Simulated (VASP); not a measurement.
# TlMoS2 (R-3m) in VASP: a series of runs, part 3 of 3

VASP 6.6.1. Earlier steps stand in the parts before.

### Step 5. Single point, LDA+U, collinear spin, ferromagnetic start

File INCAR:

```
SYSTEM = TlMoS2
ALGO     = Normal         ! electronic algorithm
EDIFF    = 1E-7           ! SCF threshold, eV
ENCUT    = 520            ! plane-wave cutoff, eV
GGA      = CA             ! functional
ISIF     = 2              ! what is computed and relaxed
ISMEAR   = 0              ! smearing method
ISPIN    = 2              ! spin polarisation
LASPH    = .TRUE.         ! aspherical terms in the spheres
LCHARG   = .TRUE.         ! write CHGCAR
LDAU     = .TRUE.         ! DFT+U
LDAUJ    = 0 0 0        
LDAUL    = -1 2 -1        ! shell
LDAUPRINT= 1            
LDAUTYPE = 2            
LDAUU    = 0 3 0          ! U, eV
LELF     = .TRUE.         ! ELF
LMAXMIX  = 4              ! l up to which the mixer works
LORBIT   = 11             ! projections on sites
LREAL    = .FALSE.        ! projectors in reciprocal space
LVHAR    = .TRUE.       
LWAVE    = .FALSE.        ! write WAVECAR
MAGMOM   = 0 1 0 0        ! initial moments
NBANDS   = 32             ! bands
NELM     = 80             ! most SCF steps
PREC     = Accurate       ! precision mode
SIGMA    = 0.05           ! smearing width, eV
```

File KPOINTS:

```
k-points
0
G
  6 6 6
  0 0 0
```

File POSCAR:

```
TlMoS2
1.0
    1.9371054200      1.1183883400      7.0324318700
   -1.9371054200      1.1183883400      7.0324318700
    0.0000000000     -2.2367766700      7.0324318700
Tl Mo S
1 1 2
Direct
    0.5000000000      0.5000000000      0.5000000000
    0.0000000000      0.0000000000      0.0000000000
    0.2667000000      0.2667000000      0.2667000000
    0.7333000000      0.7333000000      0.7333000000
```

Potentials or basis: VASP PAW LDA potentials, release 64 (Tl_d, Mo_sv, S).

Started as:

```
cat potpaw_LDA.64/Tl_d/POTCAR potpaw_LDA.64/Mo_sv/POTCAR potpaw_LDA.64/S/POTCAR > POTCAR
mpirun -np 1 vasp_std > vasp.out
```

OUTCAR:

```text
SYSTEM = TlMoS2
   EDIFF = 1E-7
   ENCUT = 520
   GGA = CA
   ISIF = 2
   ISMEAR = 0
   ISPIN = 2
   LASPH = .TRUE.
   LORBIT = 11
   LREAL = .FALSE.
   NELM = 80
   PREC = Accurate

 ion  position               nearest neighbor table
   1  0.500  0.500  0.500-   3 3.08   4 3.08   3 3.08   3 3.08   4 3.08   4 3.08
   2  0.000  0.000  0.000-   4 2.64   4 2.64   3 2.64   3 2.64   4 2.64   3 2.64
   3  0.267  0.267  0.267-   2 2.64   2 2.64   2 2.64   1 3.08   1 3.08   1 3.08
   4  0.733  0.733  0.733-   2 2.64   2 2.64   2 2.64   1 3.08   1 3.08   1 3.08

  LATTYP: Found a trigonal (rhomboedric) cell.
 ALAT       =     7.3795845339
 COS(alpha) =     0.8621925537

  Lattice vectors:

 A1 = (   1.9371054200,   1.1183883400,   7.0324318700)
 A2 = (  -1.9371054200,   1.1183883400,   7.0324318700)
 A3 = (   0.0000000000,  -2.2367766700,   7.0324318700)

Analysis of symmetry for initial positions (statically):
[... 1888 lines left out ...]

------------------------ aborting loop because EDIFF is reached ----------------------------------------

  FORCE on cell =-STRESS in cart. coord.  units (eV):
  Direction    XX          YY          ZZ          XY          YZ          ZX
  --------------------------------------------------------------------------------------
  -------------------------------------------------------------------------------------
  Total       -4.3689710     -4.3689710     -3.3710118      0.0000000     -0.0000000      0.0000000
  in kB      -76.5750114    -76.5750116    -59.0837682      0.0000000     -0.0000000      0.0000000
  external PRESSURE =     -70.7445971 kB  Pullay stress =       0.0000000 kB

 VOLUME and BASIS-vectors are now :
 -----------------------------------------------------------------------------
  energy-cutoff  :      520.00
  volume of cell :       91.41
      direct lattice vectors                 reciprocal lattice vectors
     1.937105420  1.118388340  7.032431870     0.258117083  0.149023967  0.047399440
    -1.937105420  1.118388340  7.032431870    -0.258117083  0.149023967  0.047399440
     0.000000000 -2.236776670  7.032431870     0.000000000 -0.298047934  0.047399440

 POSITION                                       TOTAL-FORCE (eV/Angst)
 -----------------------------------------------------------------------------------
      0.00000      0.00000     10.54865         0.000000      0.000000      0.000000
      0.00000      0.00000      0.00000         0.000000      0.000000      0.000000
      0.00000      0.00000      5.62665         0.000000      0.000000      1.196474
      0.00000      0.00000     15.47065         0.000000     -0.000000     -1.196474
 -----------------------------------------------------------------------------------
    total drift:                               -0.000000     -0.000000      0.000000

  FREE ENERGIE OF THE ION-ELECTRON SYSTEM (eV)
  ---------------------------------------------------
  free  energy   TOTEN  =       -22.6215649235 eV

  energy  without entropy=      -22.6215649235  energy(sigma->0) =      -22.62156492

 total charge

# of ion       s       p       d       tot
------------------------------------------
    1        1.284   0.215   9.664  11.163
    2        2.234   6.101   3.680  12.015
    3        1.333   2.351   0.000   3.684
    4        1.333   2.351   0.000   3.684
--------------------------------------------------
tot          6.184  11.018  13.344  30.546

 magnetization (x)

# of ion       s       p       d       tot
------------------------------------------
    1       -0.006   0.001  -0.001  -0.005
    2        0.040   0.022   2.582   2.645
    3       -0.001  -0.013   0.000  -0.014
    4       -0.001  -0.013   0.000  -0.014
--------------------------------------------------
tot          0.033  -0.003   2.582   2.612
```

Wall time 6.7 min (1 thread of Intel Xeon Platinum 8488C (Sapphire Rapids), shared host); peak memory 0.43 GiB.

Results:

| Item | Value |
| --- | --- |
| Free energy | -22.6216 eV |
| Pressure | -7.1 GPa |
| Largest force | 1.196 eV/Å |
| Band gap on the k mesh | 0.54 eV, indirect (least direct gap 1.00 eV) |
| Net moment | 3.00 μB per cell |
| Site moments | Tl -0.01; Mo +2.65; S -0.01 μB |
| Valence electrons inside the program's atomic spheres | Tl 11.16; Mo 12.02; S 3.68 |

Forces in eV/Å, atoms in the order of the input:
```
Tl   0.000  0.000  0.000
Mo   0.000  0.000  0.000
S    0.000  0.000  1.196
S    0.000  0.000 -1.196
```

Levels at points of the mesh, in eV from the valence-band top:
Spin up:
```csv
k point,band 19,band 20,band 21,band 22,band 23,band 24
"(0.00, 0.00, 0.00)",-1.79,-1.79,-0.95,2.07,2.07,2.78
"(0.50, 0.00, 0.00)",-1.61,-1.40,-1.30,0.64,1.44,2.56
"(0.50, 0.50, 0.00)",-1.85,-1.61,-1.32,0.87,2.12,2.37
"(0.50, 0.50, 0.50)",-1.67,-1.40,-0.06,1.80,1.80,2.27
```
Spin down:
```tsv
k point	band 14	band 15	band 16	band 17	band 18	band 19	band 20	band 21	band 22	band 23
(0.00, 0.00, 0.00)	-3.49	-2.56	-2.46	-1.72	-1.72	1.04	1.04	1.59	3.00	3.10
(0.50, 0.00, 0.00)	-4.12	-3.60	-3.46	-2.54	-1.19	0.55	1.24	1.92	2.25	2.71
(0.50, 0.50, 0.00)	-3.28	-3.25	-3.24	-2.88	-2.85	0.54	0.98	2.12	2.23	3.35
(0.50, 0.50, 0.50)	-3.54	-3.54	-1.60	-1.60	0.00	1.00	1.00	1.43	2.78	2.80
```

Eigenvalues of the final occupation matrices:
```csv
site,spin,trace,eigenvalues
site 2 d,1,3.16,0.33 0.33 0.83 0.83 0.84
site 2 d,2,0.56,0.05 0.05 0.05 0.21 0.21
```

Caveat: spin-orbit coupling is left out, which as a rule narrows the gap of such compounds by several tenths of an eV; forces of over 1 eV/Å show positions far from the minimum, so gaps and moduli don't describe the material at rest.

### Step 6. Single point, LDA+U, collinear spin, antiferromagnetic start

File INCAR:

```
SYSTEM = TlMoS2
PREC     = Accurate       ! precision mode
ENCUT    = 520            ! plane-wave cutoff, eV
EDIFF    = 1E-6           ! SCF threshold, eV
ISMEAR   = 0              ! smearing method
SIGMA    = 0.05           ! smearing width, eV
LREAL    = .FALSE.        ! projectors in reciprocal space
LASPH    = .TRUE.         ! aspherical terms in the spheres
NELM     = 60             ! most SCF steps
ALGO     = Normal         ! electronic algorithm
ISIF     = 2              ! what is computed and relaxed
LWAVE    = .FALSE.        ! write WAVECAR
LCHARG   = .FALSE.        ! write CHGCAR
ISPIN    = 2              ! spin polarisation
MAGMOM   = 0 0 1 -1 0 0 0 0 ! initial moments
LORBIT   = 11             ! projections on sites
LMAXMIX  = 4              ! l up to which the mixer works
LDAU     = .TRUE.         ! DFT+U
LDAUTYPE = 2            
LDAUL    = -1 2 -1        ! shell
LDAUU    = 0 3 0          ! U, eV
LDAUJ    = 0 0 0        
LDAUPRINT= 1            
GGA      = CA             ! functional
NBANDS   = 53             ! bands
```

File KPOINTS:

```
regular mesh
0
G
  3 5 6
  0 0 0
```

File POSCAR:

```
TlMoS2
1.0
    0.0000000000      2.2367766800     14.0648637400
   -3.8742108400      0.0000000000      0.0000000000
    0.0000000000     -2.2367766700      7.0324318700
Tl Mo S
2 2 4
Direct
    0.5000000000      0.0000000000      0.5000000000
    0.0000000000      0.5000000000      0.5000000000
    0.0000000000      0.0000000000      0.0000000000
    0.5000000000      0.5000000000      0.0000000000
    0.2667000000      0.0000000000      0.2667000000
    0.7667000000      0.5000000000      0.2667000000
    0.7333000000      0.0000000000      0.7333000000
    0.2333000000      0.5000000000      0.7333000000
```

Potentials or basis: VASP PAW LDA potentials, release 64 (Tl_d, Mo_sv, S).

Started as:

```
cat potpaw_LDA.64/Tl_d/POTCAR potpaw_LDA.64/Mo_sv/POTCAR potpaw_LDA.64/S/POTCAR > POTCAR
mpirun -np 1 vasp_std > vasp.out
```

Run time: 11 min. Hardware: 1 thread of Intel Xeon Platinum 8488C (Sapphire Rapids), shared host; peak memory 0.63 GiB.

The run converged. Its results:

- Free energy: -45.2539 eV
- Pressure: -7.5 GPa
- Largest force: 1.108 eV/Å
- Band gap on the k mesh: 0.65 eV
- Net moment: 0.00 μB per cell
- Site moments: Tl -0.02, +0.02; Mo +2.52, -2.52; S +0.00, -0.00 μB
- Valence electrons inside the program's atomic spheres: Tl 11.16; Mo 12.01; S 3.68

Forces on the atoms (eV/Å):
```
Tl   0.000  0.000  0.000
Tl   0.000  0.000  0.000
Mo   0.000  0.000  0.000
Mo   0.000  0.000  0.000
S    0.000  0.035  1.107
S    0.000  0.035  1.107
S    0.000 -0.035 -1.107
S    0.000 -0.035 -1.107
```

Stress tensor (GPa, compression positive):
```
-8.17  0.00  0.00
 0.00 -8.93 -0.17
 0.00 -0.17 -5.47
```

Levels at points of the mesh, in eV from the valence-band top:
Spin up:
```
           k point  band 36  band 37  band 38  band 39  band 40  band 41  band 42  band 43
(0.00, 0.00, 0.00)    -1.77    -1.73    -1.72    -1.13     0.84     0.95     1.28     1.60
(0.00, 0.00, 0.50)    -1.60    -1.46    -1.21     0.00     0.77     0.88     1.09     1.66
```
Spin down:
```csv
k point,band 36,band 37,band 38,band 39,band 40,band 41,band 42,band 43
"(0.00, 0.00, 0.00)",-1.77,-1.73,-1.72,-1.13,0.84,0.95,1.28,1.60
"(0.00, 0.00, 0.50)",-1.60,-1.46,-1.21,0.00,0.77,0.88,1.09,1.66
```

Eigenvalues of the final occupation matrices:
```csv
site,spin,trace,eigenvalues
site 3 d,1,3.10,0.30 0.32 0.82 0.82 0.83
site 3 d,2,0.60,0.05 0.05 0.06 0.22 0.23
site 4 d,1,0.60,0.05 0.05 0.06 0.22 0.23
site 4 d,2,3.10,0.30 0.32 0.82 0.82 0.83
```

Caveat: spin-orbit coupling is left out, which as a rule narrows the gap of such compounds by several tenths of an eV; an odd mesh through Γ misses points on the zone boundary, where band edges often lie; forces of over 1 eV/Å show positions far from the minimum, so gaps and moduli don't describe the material at rest.

### Step 7. Summary

```tsv
level	potentials or basis	spin	U	fixed moment (μB)	k mesh	supercell matrix	gap on the mesh (eV)	pressure (GPa)	moment (μB)	largest force (eV/Å)
PBEsol+U	VASP PAW PBE potentials, release 64 (Tl_d, Mo_sv, S)	collinear, random start	Mo d U = 8 eV	-	6 × 6 × 6	-	0.89	-1.1	3.00	0.62
PBEsol+U	VASP PAW PBE potentials, release 64 (Tl_d, Mo_sv, S)	collinear, ferromagnetic start	Mo d U = 8 eV	2	6 × 6 × 6	-	-	-3.2	2.00	0.80
PBEsol+U	VASP PAW PBE potentials, release 64 (Tl_d, Mo_sv, S)	collinear, ferromagnetic start	Mo d U = 2 eV	-	6 × 6 × 6	-	0.61	-5.5	3.00	1.23
LDA+U	VASP PAW LDA potentials, release 64 (Tl_d, Mo_sv, S)	collinear, ferromagnetic start	Mo d U = 3 eV	-	6 × 6 × 6	-	0.54	-7.1	3.00	1.20
LDA+U	VASP PAW LDA potentials, release 64 (Tl_d, Mo_sv, S)	collinear, antiferromagnetic start	Mo d U = 3 eV	-	3 × 5 × 6	[1, 1, 0, -1, 1, 0, 0, 0, 1]	0.65	-7.5	0.00	1.11
```

Alike in all rows: task single point; cell as given; cutoff (eV) 520; smearing gaussian 0.05 eV.

Caveats: spin-orbit coupling is left out, which as a rule narrows the gap of such compounds by several tenths of an eV (some runs); the PAW data sets were made with another functional, which shifts forces and pressure a little (some runs); forces of over 1 eV/Å show positions far from the minimum, so gaps and moduli don't describe the material at rest (some runs); the total moment is fixed, so each spin has its own Fermi level (some runs); an odd mesh through Γ misses points on the zone boundary, where band edges often lie (some runs).

Total energies depend on the potentials used, so only differences within one code and one set of settings carry meaning.
